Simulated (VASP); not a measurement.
**LiCd: relaxation of cell and atoms with PBEsol**

Crystal: LiCd.

```xyz
4
Lattice="0.0000 3.5091 3.5091 3.5091 0.0000 3.5091 3.5091 3.5091 0.0000" Properties=species:S:1:pos:R:3 pbc="T T T"
Cd    3.5091    3.5091    3.5091
Cd    5.2637    5.2637    5.2637
Li    0.0000    0.0000    0.0000
Li    1.7546    1.7546    1.7546
```

```json
{
  "Program": "VASP 6.6.1",
  "Task": "relaxation of cell and atoms",
  "Functional": "PBEsol",
  "Potentials or basis": "VASP PAW PBE potentials, release 64 (Cd, Li_sv)",
  "Cutoff": "600 eV",
  "k mesh": "8 × 8 × 8",
  "Occupations": "fermi-dirac, width 0.1 eV",
  "Spin": "no spin polarisation",
  "Dipole correction": "no",
  "Further INCAR settings": "ALGO = Normal; EDIFF = 1e-06; IBRION = 2; EDIFFG = -0.01; NSW = 60; ISIF = 3"
}
```

```
Relaxed volume                        : 17.98 Å³/atom
Relaxed cell                          : a = 4.668 Å, b = 4.668 Å, c = 4.668 Å, α = 60.00°, β = 60.00°, γ = 60.00°
Space group after relaxing (to 0.1 Å) : Fd-3m (No. 227)
Energy gained by relaxing             : 66.2 meV/atom
Ionic steps                           : 4
Pressure after relaxing               : 0.1 GPa
Band gap on the k mesh                : zero (bands 15 and 16 overlap by 4.88 eV)
```

The path:
| step | energy change (eV) | largest force (eV/Å) | pressure (GPa) | volume (Å³) |
| --- | --- | --- | --- | --- |
| 1 | 0.0000 | 0.0000 | -4.93 | 86.42 |
| 2 | -0.2025 | 0.0000 | -2.89 | 78.36 |
| 3 | -0.2640 | 0.0000 | -0.41 | 72.73 |
| 4 | -0.2650 | 0.0000 | 0.08 | 71.91 |

Final structure:
```
Cd Li
1.0
     0.00000    3.30054    3.30054
     3.30054    0.00000    3.30054
     3.30054    3.30054    0.00000
Cd Li
2 2
Direct
  0.50000 0.50000 0.50000
  0.75000 0.75000 0.75000
  0.00000 0.00000 0.00000
  0.25000 0.25000 0.25000
```

Levels at points of the mesh, in eV from the Fermi level:
```
           k point  band 11  band 12  band 13  band 14  band 15  band 16  band 17  band 18  band 19
(0.00, 0.00, 0.00)    -8.12    -8.12    -7.26     3.38     3.38     3.38     3.43     3.43     3.43
(0.50, 0.00, 0.00)    -8.13    -8.13    -5.19    -3.62     1.67     1.67     2.98     2.98     3.45
(0.50, 0.50, 0.00)    -8.08    -8.08    -3.85    -3.85    -0.95    -0.95     2.50     2.50     9.41
```

It took 4.9 min on 1 thread of Intel Xeon 8259CL, with other jobs on the host, peak memory 0.28 GiB.

Caveat: the cutoff is under 1.25 times the usual one of these potentials, so pressure, stress and relaxed cells hold a basis-set (Pulay) error; the volume moved by over 15 % at a fixed basis, so the end points are rough; the PAW data sets were made with another functional, which shifts forces and pressure a little.
